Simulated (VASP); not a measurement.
Here is the system:

```xyz
2
Lattice="1.4777 -2.5595 0.0000 1.4777 2.5595 0.0000 0.0000 0.0000 5.4696" Properties=species:S:1:pos:R:3 pbc="T T T"
Cd     1.4777     0.8532     1.3674
Cd     1.4777    -0.8532     4.1022
```

All values below come from PBEsol GGA with spin-orbit coupling, VASP's PBE PAW potentials (set 64) (plane waves; VASP 6.6.1). Settings: 400 eV cut-off, 13×13×6 Γ-centred mesh, Gaussian smearing of 0.050 eV, potentials Cd.

Q: The job: Cd (hcp), 2 atoms, PBEsol+SOC, static run, 400 eV, 13×13×6 Γ-centred mesh. Roughly how much core time does it take on a busy server core?

A: About 2 core-minutes (one run on a shared machine, a rough figure). It had 84 irreducible k-points, 32 bands, up to 1524 plane waves and 12 electronic steps.

The compound is Cd in the hcp structure. It was relaxed first.
